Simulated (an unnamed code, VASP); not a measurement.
**One calculation of AlCl, two programs**

The input INCAR:

```
SYSTEM = AlCl
PREC     = Accurate       ! precision mode
ENCUT    = 520            ! plane-wave cutoff, eV
EDIFF    = 1E-6           ! SCF threshold, eV
ISMEAR   = -1             ! smearing method
SIGMA    = 0.05           ! smearing width, eV
LREAL    = .False.        ! projectors in reciprocal space
LASPH    = .True.         ! aspherical terms in the spheres
NELM     = 60             ! most SCF steps
ALGO     = Normal         ! electronic algorithm
ISIF     = 2              ! what is computed and relaxed
LWAVE    = .False.        ! write WAVECAR
LCHARG   = .False.        ! write CHGCAR
GGA      = PE             ! functional
IBRION   = 2              ! ionic algorithm
NSW      = 60             ! ionic steps
EDIFFG   = -0.02          ! ionic threshold
```

File KPOINTS:

```
Automatic mesh
0
Gamma
  8 8 8
  0 0 0
```

The input POSCAR:

```
AlCl
1.0
    0.0000000000      2.8486347600      2.7346893696
    2.8486347600      0.0000000000      2.7346893696
    2.8486347600      2.8486347600      0.0000000000
Al Cl
1 1
Direct
    0.5000000000      0.5000000000      0.5000000000
    0.0000000000      0.0000000000      0.0000000000
```

input.yaml

```yaml
crystal:
  lattice:
    - [0.0, 2.84863476, 2.7346893696]
    - [2.84863476, 0.0, 2.7346893696]
    - [2.84863476, 2.84863476, 0.0]
  atoms:
    - { symbol: Al, position: [0.5, 0.5, 0.5] }
    - { symbol: Cl, position: [0.0, 0.0, 0.0] }
hamiltonian:
  xc: pbe
  pseudopotentials: { kind: paw }
kpoints:
  mp_grid: { grid: [8, 8, 8] }
scf:
  occupations: { method: fermi_dirac, width: 0.05 }
output:
  forces: true
  stress: true
  eigenvalues: true
relax:
  f_tol: 0.01
  max_steps: 40
```

Change from the starting cell: strain = -0.04.

Alike in both runs: task relaxation of the atoms; functional PBE; k mesh 8 × 8 × 8; occupations fermi-dirac, width 0.05 eV; no spin polarisation.

|  | VASP | unnamed code |
| --- | --- | --- |
| version | VASP 6.6.1 | unnamed code |
| potentials or method | VASP PAW PBE potentials, release 64 (Al, Cl) | unnamed-code PAW |
| plane-wave cutoff (eV) | 520 | 420 |
| valence electrons in the cell | 10 | 10 |

|  | VASP | unnamed code | unnamed code less VASP |
| --- | --- | --- | --- |
| gap on the k mesh at the Fermi level, each at its own relaxed structure (eV) | 0.68 | 0.68 | -0.002 |

Caveats: the relaxation stopped at its first step, so nothing moved. A k mesh can miss the band edges.

How long it took:

|  | VASP | unnamed code |
| --- | --- | --- |
| wall time | not given | 1.6 s |
| run on | 1 core | 2 threads |
| processor | Intel Xeon 6975P-C (Granite Rapids) | Arm Neoverse N1 |
| launch command | `mpirun -np 1 vasp_std > vasp.out` | `dft run input.yaml --threads 2 --pin off --max-ram 5632MiB --backend cpu --events-out ev --progress --plain --runs-dir out` |

Each time is that of a single run on a host shared with other jobs, which can slow it. The unnamed code's time covers its whole relaxation. The unnamed code was a development build. These times show the scale of the cost.
